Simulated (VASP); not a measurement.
VASP runs on ReTe2 share one base input (PBE GGA, plane waves, VASP's PBE PAW potentials (set 64)) and change the settings named in each case.

**KPOINTS**
```
Automatic mesh
0
Gamma
5 5 1
0 0 0
```

INCAR:
```
NELM  =  100   # most electronic steps
LCHARG  =  .FALSE.
ISIF  =  2   # forces and stress, cell fixed
ENCUT  =  300   # plane-wave cut-off (eV)
SYSTEM  =  ReTe2
LASPH  =  .TRUE.
GGA  =  PE   # PBE
ISMEAR  =  0   # Gaussian
SIGMA  =  0.136   # width (eV)
PREC  =  Accurate
ALGO  =  Normal   # blocked Davidson
LWAVE  =  .FALSE.
EDIFF  =  1E-6   # SCF stop (eV)
LREAL  =  .FALSE.   # projection in real space or not
LMAXMIX  =  6   # l cut-off of mixed one-centre charges
```

**POSCAR**
```
ReTe2
17.3055350
  0.2349295182   0.0000000000   0.0000000000
 -0.1174647880   0.2034549640   0.0000000000
  0.0000000000   0.0000000000   1.0000000000
Re Te
1 2
Direct
  0.0000000000   0.0000000000   0.5000000000
  0.3333330000   0.6666670000   0.5955050000
  0.6666670000   0.3333330000   0.4044950000
```

POTCAR, in this order: Re Te (PBE.64 set). Program: vasp_std.

```csv
change,E(σ→0) (eV/atom),−TS (eV)
base run,-5.6539,-0.0716
"GGA removed, POTCAR Re Te (LDA.64 set)",-6.3103,(withheld)
"GGA_COMPAT = .FALSE., LNONCOLLINEAR = .TRUE., LSORBIT = .TRUE., MAGMOM = 0.0 0.0 0.0 0.0 0.0 0.0 0.0 0.0 0.0, program vasp_ncl",-5.8934,-0.0381
KPOINTS 1×1×1 Γ-centred mesh,-3.1782,-0.2881
```

Q: Fill in the missing entries.

A: 
- GGA removed, POTCAR Re Te (LDA.64 set), −TS (eV): -0.0723

Energies of different potentials or functionals have different zeros.  The cell holds a wide vacuum, so values per volume refer to the whole cell. Unless said otherwise, spin-orbit coupling is left out, though it shifts the bands of the heavy elements here.

Left out are runs that ran out of time, are held back, or changed the cell or the kind of run, fixed moments of cells without a moment, rows past the twelfth, gaps on odd meshes, pressures of charged cells and columns that move by less than the noise.

The cell is a hypothetical single sheet of ReTe2 in the undistorted 1T structure, with vacuum. It was generated, not relaxed, and all runs are without magnetic moments.
